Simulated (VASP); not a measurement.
# CdAu2S2 (P4/mmm) in VASP: notebook

Runs on CdAu2S2. Level: PBE. Tasks: single point, relaxation of cell and atoms.

Program: VASP 6.6.1. These are calculated values, not measurements. Logs are shortened: lines on timing, memory, paths and dates and some standing lists are left out, and cuts for length are marked.

## (1) The cell of the first run

The structure is tetragonal, space group P4/mmm (No. 123). The conventional cell has a = 3.692 Å, b = 3.692 Å, c = 7.170 Å, α = 90.00°, β = 90.00°, γ = 90.00°. Around Cd (site symmetry 4/mmm) lie 8 Au at 2.94 Å. S (site symmetry mmm) has 4 S at 2.61 Å and 4 Au at 2.89 Å as nearest neighbours. Au (site symmetry 4mm) is surrounded by 1 Au at 2.71 Å and 4 S at 2.89 Å and 4 Cd at 2.94 Å.

The cell was built by a generator and needn't be a form met in nature.

## (2) Single point, PBE (species swapped into the BaP2Pd2 type (P4/mmm, No. 123))

File INCAR:

```
SYSTEM = CdAu2S2
ALGO = Normal ; EDIFF = 1E-6
ENCUT = 520 ; GGA = PE
ISIF = 2 ; ISMEAR = 0
LASPH = .True. ; LCHARG = .False.
LREAL = .False. ; LWAVE = .False.
NBANDS = 31 ; NELM = 100
PREC = Accurate ; SIGMA = 0.1
```

File KPOINTS:

```
k-points
0
Gamma
  4 4 4
  0 0 0
```

File POSCAR:

```
CdAu2S2
1.0
    3.6923219363      0.0000000000      0.0000000000
    0.0000000000      3.6923219363      0.0000000000
    0.0000000000      0.0000000000      7.1702921559
Cd S Au
1 2 2
Direct
    0.0000000000      0.0000000000      0.0000000000
    0.5000000000      0.0000000000      0.5000000000
    0.0000000000      0.5000000000      0.5000000000
    0.5000000000      0.5000000000      0.8109430077
    0.5000000000      0.5000000000      0.1890569923
```

Potentials or basis: VASP PAW PBE potentials, release 64 (Cd, S, Au).

Started as:

```
$ cat potpaw_PBE.64/Cd/POTCAR potpaw_PBE.64/S/POTCAR potpaw_PBE.64/Au/POTCAR > POTCAR
$ mpirun -np 1 vasp_std > vasp.out
```

OUTCAR:

```text
SYSTEM = CdAu2S2
   EDIFF = 1E-6
   ENCUT = 520
   GGA = PE
   ISIF = 2
   ISMEAR = 0
   LASPH = .True.
   LREAL = .False.
   NELM = 100
   PREC = Accurate

 ion  position               nearest neighbor table
   1  0.000  0.000  0.000-   4 2.94   5 2.94   4 2.94   5 2.94   4 2.94   5 2.94   4 2.94   5 2.94

   2  0.500  0.000  0.500-   3 2.61   3 2.61   3 2.61   3 2.61   4 2.89   5 2.89   5 2.89   4 2.89

   3  0.000  0.500  0.500-   2 2.61   2 2.61   2 2.61   2 2.61   5 2.89   4 2.89   5 2.89   4 2.89

   4  0.500  0.500  0.811-   5 2.71   3 2.89   2 2.89   2 2.89   3 2.89   1 2.94   1 2.94   1 2.94
                             1 2.94
   5  0.500  0.500  0.189-   4 2.71   3 2.89   2 2.89   2 2.89   3 2.89   1 2.94   1 2.94   1 2.94
                             1 2.94

  LATTYP: Found a simple tetragonal cell.
 ALAT       =     3.6923219363
 C/A-ratio  =     1.9419466340

  Lattice vectors:

 A1 = (   3.6923219363,   0.0000000000,   0.0000000000)
 A2 = (   0.0000000000,   3.6923219363,   0.0000000000)
 A3 = (   0.0000000000,   0.0000000000,   7.1702921559)

Analysis of symmetry for initial positions (statically):
=====================================================================
 Subroutine PRICEL returns:
 Original cell was already a primitive cell.

 Routine SETGRP: Setting up the symmetry group for a
 simple tetragonal supercell.

 Subroutine GETGRP returns: Found 16 space group operations
 (whereof 16 operations were pure point group operations)
 out of a pool of 16 trial point group operations.

The static configuration has the point symmetry D_4h.

Analysis of symmetry for dynamics (positions and initial velocities):
=====================================================================
 Subroutine PRICEL returns:
 Original cell was already a primitive cell.

 Routine SETGRP: Setting up the symmetry group for a
 simple tetragonal supercell.

 Subroutine GETGRP returns: Found 16 space group operations
 (whereof 16 operations were pure point group operations)
 out of a pool of 16 trial point group operations.

The dynamic configuration has the point symmetry D_4h.

 Subroutine INISYM returns: Found 16 space group operations
 (whereof 16 operations are pure point group operations),
 and found     1 'primitive' translations

----------------------------------------------------------------------------------------

                                     Primitive cell

  volume of cell :      97.7543

  direct lattice vectors                    reciprocal lattice vectors
     3.692321936  0.000000000  0.000000000     0.270832289  0.000000000  0.000000000
     0.000000000  3.692321936  0.000000000     0.000000000  0.270832289  0.000000000
     0.000000000  0.000000000  7.170292156     0.000000000  0.000000000  0.139464331

  length of vectors
     3.692321936  3.692321936  7.170292156     0.270832289  0.270832289  0.139464331

  position of ions in fractional coordinates (direct lattice)
     0.000000000  0.000000000  0.000000000
     0.500000000  0.000000000  0.500000000
     0.000000000  0.500000000  0.500000000
     0.500000000  0.500000000  0.810943008
     0.500000000  0.500000000  0.189056992

  ion indices of the primitive-cell ions
   primitive index   ion index
                 1           1
                 2           2
                 3           3
                 4           4
                 5           5

----------------------------------------------------------------------------------------

 KPOINTS: k-points

Automatic generation of k-mesh.
 Grid dimensions read from file:
 generate k-points for:    4    4    4

 Generating k-lattice:

  Cartesian coordinates                     Fractional coordinates (reciprocal lattice)
     0.067708072  0.000000000  0.000000000     0.250000000  0.000000000  0.000000000
     0.000000000  0.067708072  0.000000000     0.000000000  0.250000000  0.000000000
     0.000000000  0.000000000  0.034866083     0.000000000  0.000000000  0.250000000

  Length of vectors
     0.067708072  0.067708072  0.034866083

  Shift w.r.t. Gamma in fractional coordinates (k-lattice)
     0.000000000  0.000000000  0.000000000

 Subroutine IBZKPT returns following result:
 ===========================================

 Found     18 irreducible k-points:

 Following reciprocal coordinates:
            Coordinates               Weight
  0.000000  0.000000  0.000000      1.000000
  0.250000  0.000000  0.000000      4.000000
  0.500000  0.000000  0.000000      2.000000
  0.250000  0.250000  0.000000      4.000000
  0.500000  0.250000  0.000000      4.000000
  0.500000  0.500000  0.000000      1.000000
[... 10 lines left out ...]
  0.500000  0.250000  0.500000      4.000000
  0.500000  0.500000  0.500000      1.000000
   k-points           NKPTS =     18   k-points in BZ     NKDIM =     18   number of bands    NBANDS=     31
   number of dos      NEDOS =    301   number of ions     NIONS =      5
   total plane-waves  NPLWV =  42336
   dimension x,y,z NGX =    28 NGY =   28 NGZ =   54
   dimension x,y,z NGXF=    56 NGYF=   56 NGZF=  108
   ions per type =               1   2   2
   NGX,Y,Z   is equivalent  to a cutoff of  12.61, 12.61, 12.52 a.u.
   NGXF,Y,Z  is equivalent  to a cutoff of  25.21, 25.21, 25.04 a.u.
 SYSTEM =  CdAu2S2
   PREC   = accura    normal or accurate (medium, high low for compatibility)
   ISTART =      0    job   : 0-new  1-cont  2-samecut
   ICHARG =      2    charge: 1-file 2-atom 10-const
   ISPIN  =      1    spin polarized calculation?
   LNONCOLLINEAR =      F non collinear calculations
   LSORBIT =      F    spin-orbit coupling
   LASPH  =      T    aspherical Exc in radial PAW
   ENCUT  =  520.0 eV  38.22 Ry    6.18 a.u.   6.87  6.87 13.33*2*pi/ulx,y,z
   NELM   =    100;   NELMIN=  2; NELMDL= -5     # of ELM steps
   EDIFF  = 0.1E-05   stopping-criterion for ELM
   LREAL  =      F    real-space projection
   EDIFFG = 0.1E-04   stopping-criterion for IOM
   NSW    =      0    number of steps for IOM
   IBRION =     -1    ionic relax: 0-MD 1-quasi-New 2-CG
   NFREE  =      0    steps in history (QN), initial steepest desc. (CG)
   ISIF   =      2    stress and relaxation
   ISYM   =      2    0-nonsym 1-usesym 2-fastsym
   POTIM  = 0.5000    time-step for ionic-motion
   TEBEG  =    0.0;   TEEND  =   0.0 temperature during run
   PSTRESS=    0.0 pullay stress
   NELECT =      46.0000    total number of electrons
   NUPDOWN=      -1.0000    fix difference up-down
   EMIN   =  10.00;   EMAX   =-10.00  energy-range for DOS
   EFERMI =   0.00;   METHOD = LEGACY
   ISMEAR =     0;   SIGMA  =   0.10  broadening in eV -4-tet -1-fermi 0-gaus
   EFERMI_NEDOS =   21; number of points for ismear=-14 and -15
   IALGO  =     38    algorithm
   IMIX   =      4    mixing-type and parameters
     AMIX     =   0.40;   BMIX     =  1.00
     AMIX_MAG =   1.60;   BMIX_MAG =  1.00
  volume/ion in A,a.u.               =      19.55       131.94
  Fermi-wavevector in a.u.,A,eV,Ry     =   1.273353  2.406288 22.060862  1.621428
  Thomas-Fermi vector in A             =   2.406181
   LORBIT       =      0    0 simple, 1 ext, 2 COOP (PROOUT), +10 PAW based schemes
   GGA     = PE    functional components
   LHFCALC =     F    Hartree Fock is set to
   AEXX    =    0.0000 exact exchange contribution
   IVDW    =     0    specifies the selected vdW correction
   LEPSILON=     F    determine dielectric tensor
   LRPA    =     F    only Hartree local field effects (RPA)
 non-spin polarized calculation
 Gauss-broadening in eV      SIGMA  =   0.10
  energy-cutoff  :      520.00
  volume of cell :       97.75
 maximum number of plane-waves:      2676
 NGX is ok and might be reduce to    28
   NGX = 13   NGY = 13   NGZ = 27

 number of electron      46.0000021 magnetization

 Free energy of the ion-electron system (eV)
  ---------------------------------------------------
  ext. energy  EPLUGINS =         0.00000000
  ---------------------------------------------------
  free energy    TOTEN  =       -13.99784739 eV

  energy without entropy =      -13.98178702  energy(sigma->0) =      -13.98981721

 E-fermi :   6.0227     XC(G=0): -11.0199

 val. band max:        5.9952969270   @ k =   0.2500   0.0000   0.2500
 cond. band min:       6.0633936826   @ k =   0.2500   0.0000   0.0000
 fundamental gap:      0.0680967556
 Fermi energy:         6.0226562196

 k-point     1 :       0.0000    0.0000    0.0000
  band No.  band energies     occupation
      1      -9.7290      2.00000
      2      -4.2153      2.00000
      3      -2.8789      2.00000
      4      -2.8474      2.00000
      5      -2.6474      2.00000
      6      -2.5729      2.00000
[... 23 lines left out ...]
     30      12.9227      0.00000
     31      12.9227      0.00000

 k-point     2 :       0.2500    0.0000    0.0000
  band No.  band energies     occupation
      1      -9.1923      2.00000
      2      -5.5339      2.00000
      3      -2.8510      2.00000
      4      -2.7480      2.00000
      5      -2.7226      2.00000
      6      -2.6456      2.00000
[... 23 lines left out ...]
     30      12.3687      0.00000
     31      13.6134      0.00000

 k-point     3 :       0.5000    0.0000    0.0000
  band No.  band energies     occupation
      1      -7.7411      2.00000
      2      -7.5891      2.00000
      3      -2.8835      2.00000
      4      -2.8172      2.00000
      5      -2.7923      2.00000
      6      -2.6663      2.00000
[... 23 lines left out ...]
     30      14.9775      0.00000
     31      15.1507      0.00000

 k-point     4 :       0.2500    0.2500    0.0000
  band No.  band energies     occupation
      1      -8.6948      2.00000
      2      -5.9536      2.00000
      3      -2.8225      2.00000
      4      -2.7672      2.00000
      5      -2.6575      2.00000
      6      -2.6554      2.00000
[... 431 lines left out ...]
     30      12.3809      0.00000
     31      13.4427      0.00000

 k-point    17 :       0.5000    0.2500    0.5000
  band No.  band energies     occupation
      1      -7.3988      2.00000
      2      -7.3114      2.00000
      3      -2.9335      2.00000
      4      -2.7763      2.00000
      5      -2.6915      2.00000
      6      -2.6241      2.00000
[... 23 lines left out ...]
     30      12.2991      0.00000
     31      12.5485      0.00000

 k-point    18 :       0.5000    0.5000    0.5000
  band No.  band energies     occupation
      1      -6.9805      2.00000
      2      -6.9805      2.00000
      3      -3.0428      2.00000
      4      -2.7109      2.00000
      5      -2.7109      2.00000
      6      -2.4852      2.00000
[... 23 lines left out ...]
     30      10.3807      0.00000
     31      10.3807      0.00000

------------------------ aborting loop because EDIFF is reached ----------------------------------------

  FORCE on cell =-STRESS in cart. coord.  units (eV):
  Direction    XX          YY          ZZ          XY          YZ          ZX
  --------------------------------------------------------------------------------------
  -------------------------------------------------------------------------------------
  Total        0.0743081      0.0743081      0.1157449      0.0000000      0.0000000      0.0000000
  in kB        1.2178969      1.2178969      1.8970399      0.0000000      0.0000000      0.0000000
  external PRESSURE =       1.4442779 kB  Pullay stress =       0.0000000 kB

 VOLUME and BASIS-vectors are now :
 -----------------------------------------------------------------------------
  energy-cutoff  :      520.00
  volume of cell :       97.75
      direct lattice vectors                 reciprocal lattice vectors
     3.692321936  0.000000000  0.000000000     0.270832289  0.000000000  0.000000000
     0.000000000  3.692321936  0.000000000     0.000000000  0.270832289  0.000000000
     0.000000000  0.000000000  7.170292156     0.000000000  0.000000000  0.139464331

 POSITION                                       TOTAL-FORCE (eV/Angst)
 -----------------------------------------------------------------------------------
      0.00000      0.00000      0.00000         0.000000      0.000000      0.000000
      1.84616      0.00000      3.58515         0.000000      0.000000      0.000000
      0.00000      1.84616      3.58515         0.000000      0.000000      0.000000
      1.84616      1.84616      5.81470         0.000000      0.000000     -0.040014
      1.84616      1.84616      1.35559         0.000000     -0.000000      0.040014
 -----------------------------------------------------------------------------------
    total drift:                                0.000000      0.000000     -0.000000

  FREE ENERGIE OF THE ION-ELECTRON SYSTEM (eV)
  ---------------------------------------------------
  free  energy   TOTEN  =       -13.9978473873 eV

  energy  without entropy=      -13.9817870229  energy(sigma->0) =      -13.98981721
```

It took 27 s on 1 thread of Intel Xeon Platinum 8559C (Emerald Rapids), shared host; peak memory 0.22 GiB.

What came out:

- Free energy: -13.9978 eV
- Pressure: 0.1 GPa
- Largest force: 0.040 eV/Å
- Band gap on the k mesh: none (metal or under the smearing width)

Forces in eV/Å, atoms in the order of the input:
```
Cd   0.000  0.000  0.000
S    0.000  0.000  0.000
S    0.000  0.000  0.000
Au   0.000  0.000 -0.040
Au   0.000  0.000  0.040
```

Levels at points of the mesh, in eV from the Fermi level:
| k point | band 20 | band 21 | band 22 | band 23 | band 24 | band 25 | band 26 | band 27 |
| --- | --- | --- | --- | --- | --- | --- | --- | --- |
| (0.00, 0.00, 0.00) | -3.39 | -3.39 | -0.03 | 1.56 | 1.93 | 1.93 | 2.39 | 4.48 |
| (0.50, 0.00, 0.00) | -2.32 | -2.11 | -2.07 | -1.95 | -1.91 | -1.83 | 2.67 | 2.78 |
| (0.50, 0.50, 0.00) | -1.23 | -1.23 | -0.34 | -0.15 | 0.42 | 0.42 | 1.79 | 3.23 |
| (0.00, 0.00, 0.50) | -2.61 | -2.61 | -1.21 | -0.08 | 1.99 | 1.99 | 3.84 | 4.06 |
| (0.50, 0.00, 0.50) | -2.31 | -2.27 | -2.25 | -1.95 | -1.62 | 0.28 | 0.88 | 1.72 |
| (0.50, 0.50, 0.50) | -3.09 | -2.65 | -0.95 | 1.77 | 2.26 | 2.26 | 3.10 | 3.24 |

Caveat: the k mesh is coarse (spacing up to 0.43 Å⁻¹), so the values aren't converged. Spin-orbit coupling is left out, which matters for the levels of Au.

## (3) Relaxation of cell and atoms, PBE (species swapped into the BaP2Pd2 type (P4/mmm, No. 123))

File INCAR:

```
ALGO = Fast
EDIFF = 1E-6
EDIFFG = -0.04
ENCUT = 600
GGA = PE
IBRION = 2
ISIF = 3
ISMEAR = 0
LASPH = True
LCHARG = False
LREAL = False
LWAVE = False
NELM = 100
NSW = 90
PREC = Accurate
SIGMA = 0.1
```

File KPOINTS:

```
k-points
0
Gamma
  4 4 4
```

File POSCAR:

```
CdAu2S2
1.0
    4.3424059700      0.0000000000      0.0000000000
    0.0000000000      4.3424059700      0.0000000000
    0.0000000000      0.0000000000      5.8349476500
Cd S Au
1 2 2
Direct
    0.0000000000      0.0000000000      0.0000000000
    0.5000000000      0.0000000000      0.5000000000
    0.0000000000      0.5000000000      0.5000000000
    0.5000000000      0.5000000000      0.7053193400
    0.5000000000      0.5000000000      0.2946806600
```

Potentials or basis: VASP PAW PBE potentials, release 64 (Cd, S, Au).

Started as:

```
$ cat potpaw_PBE.64/Cd/POTCAR potpaw_PBE.64/S/POTCAR potpaw_PBE.64/Au/POTCAR > POTCAR
$ mpirun -np 1 vasp_std > vasp.out
```

Run time: 9.9 min. Hardware: 1 thread of Intel Xeon Platinum 8559C (Emerald Rapids), shared host; peak memory 0.29 GiB.

The run converged. Its results:

```
Free energy                            : -13.9955 eV
Relaxed volume                         : 19.59 Å³/atom
Relaxed cell                           : a = 3.601 Å, b = 3.601 Å, c = 7.552 Å, α = 90.00°, β = 90.00°, γ = 90.00°
Space group after relaxing (to 0.05 Å) : P4/mmm (No. 123)
Energy gained by relaxing              : 577.8 meV/atom
Ionic steps                            : 27
Pressure after relaxing                : 0.0 GPa
Band gap on the k mesh                 : none (metal or under the smearing width)
```

Forces on the atoms (eV/Å):
```
Cd   0.000  0.000  0.000
S    0.000  0.000  0.000
S    0.000  0.000  0.000
Au   0.000  0.000 -0.002
Au   0.000  0.000  0.002
```

The path:
```csv
step,energy change (eV),largest force (eV/Å),pressure (GPa),volume (Å³)
1,0.0000,6.4966,10.70,110.03
2,-0.7696,0.0148,-9.19,135.04
3,-1.2232,1.0150,-4.58,122.52
4,-1.2237,1.0545,-4.40,122.26
5,-1.5851,1.3043,-2.84,113.72
6,-1.5417,0.5094,15.18,90.48
7,-1.8239,1.5515,0.32,105.63
8,-1.8680,1.0160,7.55,96.03
9,-1.9066,1.4662,3.61,100.33
10,-2.0725,0.1901,3.54,99.32
11,-2.0823,0.2354,3.75,99.05
12,-2.3192,0.5590,0.10,102.12
13,-2.4494,1.2635,-4.18,107.88
14,-2.6772,0.5377,-4.44,106.36
15,-2.7946,0.1199,-4.04,104.42
16,-2.8166,0.0729,-3.66,103.62
17,-2.8520,0.0447,-2.55,101.88
18,-2.7849,0.2941,1.45,97.90
19,-2.8623,0.0843,-2.14,101.32
20,-2.8622,0.1663,-0.60,99.67
21,-2.8682,0.1112,-1.79,100.88
22,-2.8702,0.1283,-1.53,100.58
23,-2.8834,0.2008,-0.13,98.64
24,-2.8837,0.2146,0.10,98.31
25,-2.8868,0.1349,0.07,98.17
26,-2.8888,0.0452,0.03,98.01
27,-2.8890,0.0021,0.02,97.93
```

Final structure:
```
Cd S Au
1.0
     3.60114    0.00000    0.00000
     0.00000    3.60114    0.00000
     0.00000    0.00000    7.55168
Cd S Au
1 2 2
Direct
  0.00000 0.00000 0.00000
  0.50000 0.00000 0.50000
  0.00000 0.50000 0.50000
  0.50000 0.50000 0.81320
  0.50000 0.50000 0.18680
```

Levels at points of the mesh, in eV from the Fermi level:
```
           k point  band 19  band 20  band 21  band 22  band 23  band 24  band 25  band 26  band 27
(0.00, 0.00, 0.00)    -3.20    -3.20    -3.20     0.10     0.89     2.04     2.46     2.46     3.99
(0.50, 0.00, 0.00)    -2.47    -2.36    -2.11    -2.01    -1.91    -1.73    -1.69     2.27     2.50
(0.50, 0.50, 0.00)    -2.89    -1.25    -1.25     0.11     0.20     0.54     0.54     2.22     3.96
(0.00, 0.00, 0.50)    -3.19    -2.69    -2.69    -1.49     0.08     2.49     2.49     3.76     4.69
(0.50, 0.00, 0.50)    -2.77    -2.36    -2.30    -1.95    -1.81    -1.71     0.16     0.68     1.22
(0.50, 0.50, 0.50)    -2.84    -2.84    -2.47    -0.39     2.10     2.10     2.21     3.96     4.11
```

Caveat: the k mesh is coarse (spacing up to 0.36 Å⁻¹), so the values aren't converged. Spin-orbit coupling is left out, which matters for the levels of Au.
